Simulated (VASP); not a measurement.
# LaScN$_{2}$ (ordered alloy on wurtzite lattice), HSE06 single-point calculation: the unnamed code's output and VASP's

```
Sc La N
1.0
     3.81986    0.00000    0.00000
    -1.90993    3.30810    0.00000
     0.00000    0.00000    5.71957
Sc La N
1 1 2
Direct
  0.33333 0.66667 0.99611
  0.66667 0.33333 0.47649
  0.33333 0.66667 0.35227
  0.66667 0.33333 0.92513
```

The unnamed code printed

```
SCF 3 converged in 6 iterations: F = -9164.010741 eV  dr2 = 5.33e-10
  Residual-converged pass: ⟨swp⟩=4.0  Hψ=1458  notcnv=0  max |occ|·‖R‖ = 6.1e-7 eV (tolerance 6.3e-7 eV)  dr2=5.16e-10  dr2_onsite=9.70e-12  max |Δocc| = 0.0e0
hybrid outer 2: dexx = +2.263e-6 eV, tail = 2.30e-8 eV, Δε = 5.96e-3 eV (about 1.21e-4 eV left of the loop's levels), ΔF = 7.43e-3 eV/Å (tail 6.97e-4)
the search or the solves at the SCF's close seem to have found levels that the self-consistency loop had missed (the run counts 4). By its estimate they hold under 1e-12 electrons; where the run keeps them, the occupations were computed again with them
NSCF: frozen V_eff on 6 k-points
hybrid SCF converged: 2 outer / 14 inner (+4 warm-up), last move |dexx| = 2.26e-6 eV, tail = 2.30e-8 eV
Stability not checked: this state was not tested for a lower state beside it, because the functional holds exact exchange (a hybrid, or Hartree-Fock), whose exchange loop this test does not read (fock_operator; see scf.lower_state_search)
Free energy (F): -9164.010741 eV
Frozen-core exchange: fock
Harris-Foulkes:  -9164.010741 eV  (|F-HF|=2.35e-10)
Internal energy: -9164.010741 eV  (E = F + TS)
E sigma→0 (E₀):  -9164.010741 eV
Fermi energy:    8.252962 eV
--- Per-component energies (eV) ---
  E_band       = -234.116754
  E_kinetic    = 716.347171
  E_local      = -1665.494598  (includes V_loc(G=0)·N_el)
  E_nonlocal   = 261.687823
  E_hartree    = 577.247162
  E_xc         = -296.153178
  E_vxc        = -346.726496  (∫ρ·V_xc dr)
  E_exx        = -82.489034  (= α·E_x^exact, valence–valence)
  E_paw        = -6616.523957  (= ΣΔE_a)
  E_vpaw       = -189.446858  (= ΣTr[D̂ρ^β])
  E_aug_tail   = 0.000192  (compensation charges beyond the density's cutoff)
  E_ewald      = -2058.255377
  E_core_change = -0.376945  (= ΣΔE_core)
  E_smearing   = -0.000000  (= −TS)
  E_closure    = -0.000000  (closes the sum)
  Σ components = -9164.010741   (vs F -9164.010741, Δ=1.82e-12)
--- Forces (eV/Å), atoms counted from 1 ---
  atom   1  Sc    -0.00000000     0.00000000     0.14846217
  atom   2  La    -0.00000000     0.00000000    -0.08493589
  atom   3  N      0.00000000     0.00000000     0.04607995
  atom   4  N      0.00000000    -0.00000000    -0.10937030
  max |Σ_I F_I| component: 2.36e-4 eV/Å
--- Stress (GPa, compression-positive) ---
       -0.787592       0.000000      -0.000000
        0.000000      -0.787592      -0.000000
       -0.000000      -0.000000      -1.048303
  P = ⅓ Tr σ = -0.8745 GPa (-8.745 kbar)
--- Band table (eV; the first three rows and the last of 24) ---
  k-point 0: bands = ["-43.2537", "-24.2709", "-20.4788", "-20.2416", "-20.2416", "-7.6830", "-6.6344", "-6.6344", "-4.8978", "-3.8741", "6.0222", "6.0222", "6.2926", "7.0586", "7.0586", "7.8129", "11.2600", "13.0491", "13.0491", "13.9187", "14.4437"]
  k-point 1: bands = ["-43.2537", "-24.2728", "-20.4732", "-20.2416", "-20.2416", "-7.8307", "-6.6341", "-6.6341", "-4.7089", "-3.7615", "5.9658", "6.0248", "6.0248", "6.9966", "6.9966", "7.2643", "11.8160", "13.3805", "13.3805", "13.8486", "14.7485"]
  k-point 2: bands = ["-43.2537", "-24.2747", "-20.4675", "-20.2415", "-20.2415", "-7.9606", "-6.6339", "-6.6339", "-4.5610", "-3.6167", "5.6411", "6.0296", "6.0296", "6.8193", "6.9340", "6.9340", "12.4045", "13.5166", "13.9668", "13.9668", "14.6889"]
  k-point 23: bands = ["-43.2456", "-24.0664", "-20.4646", "-20.3459", "-20.3051", "-9.1076", "-7.5505", "-7.2061", "-3.5894", "-2.5394", "6.0644", "6.3734", "6.3877", "7.2998", "7.7755", "7.9209", "12.0549", "12.4779", "13.6539", "13.8272", "14.7478"]
```

Each program uses its own PAW datasets. VASP's cell holds 32 valence electrons and the unnamed code's 32. The unnamed code's stress includes a Pulay correction; VASP's doesn't.

What does VASP give for the same cell and level of theory?

gap between bands v and c 3.01 eV; least direct gap 3.38 eV; pressure -0.7 GPa; largest force 0.13 eV/Å.

From OUTCAR

```
k-points           NKPTS =     24   k-points in BZ     NKDIM =    144   number of bands    NBANDS=     24

   NELECT =      32.0000    total number of electrons

   dimension x,y,z NGX =    28 NGY =   28 NGZ =   48
   dimension x,y,z NGXF=    56 NGYF=   56 NGZF=   96

  energy-cutoff  :      520.00
  volume of cell :       72.28
      direct lattice vectors                 reciprocal lattice vectors
     3.819863732  0.000000000  0.000000000     0.261789443  0.151144206  0.000000000
    -1.909931866  3.308099031  0.000000000     0.000000000  0.302288411  0.000000000
     0.000000000  0.000000000  5.719567851     0.000000000  0.000000000  0.174838384

 k-points in reciprocal lattice and weights: KPOINTS created by Atomic Simulation Env
   0.00000000  0.00000000  0.00000000       0.007
   0.16666667  0.00000000  0.00000000       0.042
   0.33333333  0.00000000  0.00000000       0.042
   0.50000000  0.00000000  0.00000000       0.021
   0.16666667  0.16666667  0.00000000       0.042
   0.33333333  0.16666667  0.00000000       0.083
   0.33333333  0.33333333  0.00000000       0.014
   0.00000000  0.00000000  0.25000000       0.014
   ...

 E-fermi :   4.1893

 k-point     1 :       0.0000    0.0000    0.0000
  band No.  band energies     occupation
      1     -47.3706      2.00000
      2     -28.3996      2.00000
      3     -24.6038      2.00000
      4     -24.3655      2.00000
      5     -24.3655      2.00000
      6     -11.8196      2.00000
      7     -10.7748      2.00000
      8     -10.7748      2.00000
      9      -9.0276      2.00000
     10      -8.0021      2.00000
     11       1.8962      2.00000
     12       1.8962      2.00000
     13       2.1674      2.00000
     14       2.9343      2.00000
     15       2.9344      2.00000
     16       3.6812      2.00000
     17       7.1421      0.00000
     18       8.9250      0.00000
     19       8.9250      0.00000
     20       9.8134      0.00000
     21      10.3334      0.00000
     22      11.1616      0.00000
     23      11.1616      0.00000
     24      11.5953      0.00000

 k-point     2 :       0.1667    0.0000    0.0000
  band No.  band energies     occupation
      1     -47.3687      2.00000
      2     -28.3557      2.00000
      3     -24.6004      2.00000
      4     -24.3951      2.00000
      5     -24.3725      2.00000
      6     -12.0910      2.00000
      7     -11.2332      2.00000
      8     -10.8723      2.00000
      9      -8.7081      2.00000
     10      -7.5825      2.00000
     11       1.7744      2.00000
     12       2.2321      2.00000
     13       2.3064      2.00000
     14       2.7742      2.00000
     15       3.1159      2.00000
     16       3.7359      2.00000
     17       7.7695      0.00000
     18       8.1721      0.00000
     19       8.8332      0.00000
     20       9.9926      0.00000
     21      10.6321      0.00000
     22      11.2569      0.00000
     23      11.3837      0.00000
     24      11.5905      0.00000

 k-point     3 :       0.3333    0.0000    0.0000
  band No.  band energies     occupation
      1     -47.3651      2.00000
      2     -28.2659      2.00000
      3     -24.5936      2.00000
      4     -24.4541      2.00000
      5     -24.3866      2.00000
      6     -12.9471      2.00000
      7     -11.2684      2.00000
      8     -11.0579      2.00000
      9      -8.3742      2.00000
     10      -7.1091      2.00000
     11       1.6642      2.00000
     12       2.2727      2.00000
     13       2.8502      2.00000
     14       3.1517      2.00000
     15       3.5355      2.00000
     16       3.9215      2.00000
     17       7.2983      0.00000
     18       8.5190      0.00000
     19       9.0651      0.00000
     20       9.9933      0.00000
     21      10.7151      0.00000
     22      11.0204      0.00000
     23      11.3159      0.00000
     24      11.5445      0.00000

 k-point     4 :       0.5000    0.0000    0.0000
  band No.  band energies     occupation
      1     -47.3633      2.00000
      2     -28.2199      2.00000
      3     -24.5900      2.00000
      4     -24.4835      2.00000
      5     -24.3936      2.00000
      6     -13.3372      2.00000
      7     -11.2092      2.00000
      8     -11.1465      2.00000
      9      -8.2327      2.00000
     10      -7.0045      2.00000
     11       1.6550      2.00000
     12       2.1421      2.00000
     13       3.1095      2.00000
     14       3.5232      2.00000
     15       3.7900      2.00000
     16       4.1281      2.00000
     17       7.5084      0.00000
     18       8.5028      0.00000
     19       9.2019      0.00000
     20       9.5413      0.00000
     21      10.4660      0.00000
     22      10.8160      0.00000
     23      10.8285      0.00000
     24      11.4646      0.00000

 ...

  Total       -0.2768967     -0.2768967     -0.3731314      0.0000000     -0.0000000      0.0000000
  in kB       -6.1381682     -6.1381682     -8.2714725      0.0000000     -0.0000000      0.0000000
  external PRESSURE =      -6.8492696 kB  Pullay stress =       0.0000000 kB

 POSITION                                       TOTAL-FORCE (eV/Angst)
 -----------------------------------------------------------------------------------
      0.00000      2.20540      5.69730         0.000000     -0.000000      0.091631
      1.90993      1.10270      2.72534         0.000000     -0.000000     -0.083751
      0.00000      2.20540      2.01485        -0.000000      0.000000      0.126861
      1.90993      1.10270      5.29132        -0.000000     -0.000000     -0.134742
 -----------------------------------------------------------------------------------
    total drift:                               -0.000001     -0.000001     -0.001882

  FREE ENERGIE OF THE ION-ELECTRON SYSTEM (eV)
  ---------------------------------------------------
  free  energy   TOTEN  =       -38.9937543251 eV

  energy  without entropy=      -38.9937543251  energy(sigma->0) =      -38.99375433
```

The HSE06 single point behind this (4 atoms in its input) needed 85 min of wall time on one MPI rank of Intel Xeon 6975P-C. The command was `mpirun -np 1 vasp_std`. The host was shared, so the time is rough.
